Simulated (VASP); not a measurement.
Method: LDA (Ceperley-Alder, Perdew-Zunger), VASP's LDA PAW potentials (set 64) (plane waves; VASP).

Input for VASP

File POSCAR:
```
FeO
1.0
  4.3300000000   2.1650000000   2.1650000000
  2.1650000000   4.3300000000   2.1650000000
  2.1650000000   2.1650000000   4.3300000000
Fe O
2 2
Cart
  0.0000000000   0.0000000000   0.0000000000
  4.3300000000   4.3300000000   4.3300000000
  2.1650000000   2.1650000000   2.1650000000
  6.4950000000   6.4950000000   6.4950000000
```

File KPOINTS:
```
Automatic mesh
0
Gamma
5 5 5
0 0 0
```

INCAR:
```
SYSTEM = FeO
PREC = Accurate
ENCUT = 400
EDIFF = 1E-6
NELM = 100
ALGO = Normal
LREAL = .FALSE.
LASPH = .TRUE.
ISMEAR = -1
SIGMA = 0.01
LMAXMIX = 4
LWAVE = .FALSE.
LCHARG = .FALSE.
ISIF = 3
ISPIN = 2
MAGMOM = 4.0 -4.0 0.0 0.0
LORBIT = 11
IBRION = 2
NSW = 50
EDIFFG = -0.01
```

POTCAR, in this order: Fe O (LDA.64 set). Program: vasp_std.

At this cut-off the stress carries a Pulay error, which pulls relaxed volumes low. Energy and stress use the plane-wave basis of the starting cell.

### Question
What does the run give for the energy per atom (σ→0), cell moment, volume per atom?

### Answer

```json
{
 "energy per atom (σ→0)": "-8.332 eV/atom",
 "cell_moment": "0.00 μB",
 "volume_per_atom": "8.76 Å³/atom"
}
```

File OSZICAR:
```
...
DAV:   1    -0.334202243234E+02   -0.10032E+00   -0.29031E+00  1640   0.234E+01    0.266E+00
DAV:   2    -0.333349946898E+02    0.85230E-01   -0.29043E-01  1612   0.578E+00    0.175E+00
DAV:   3    -0.333330745085E+02    0.19202E-02   -0.16246E-02  2012   0.196E+00    0.613E-01
DAV:   4    -0.333312257697E+02    0.18487E-02   -0.18910E-03  2088   0.633E-01    0.332E-01
DAV:   5    -0.333305729595E+02    0.65281E-03   -0.64332E-04  1616   0.377E-01    0.133E-01
DAV:   6    -0.333305599895E+02    0.12970E-04   -0.73842E-05  2108   0.189E-01    0.197E-02
DAV:   7    -0.333305602394E+02   -0.24990E-06   -0.99249E-06  1644   0.394E-02
  11 F= -.33330560E+02 E0= -.33329815E+02  d E =-.330463E-02  mag=    -0.0000
```

The structure is a typed FeO crystal (Fm-3m). This run relaxes it. It ends in space group R-3m. Symmetry was kept, so distortions that lower it aren't found. The k-mesh is coarse (spacing up to 0.53 per Å, 2π included), so the numbers may not be converged in it. The run is one of a series of settings (EDIFFG = -0.01, IBRION = 2, ISIF = 3, NSW = 50 against the base run), some of them coarse on purpose.
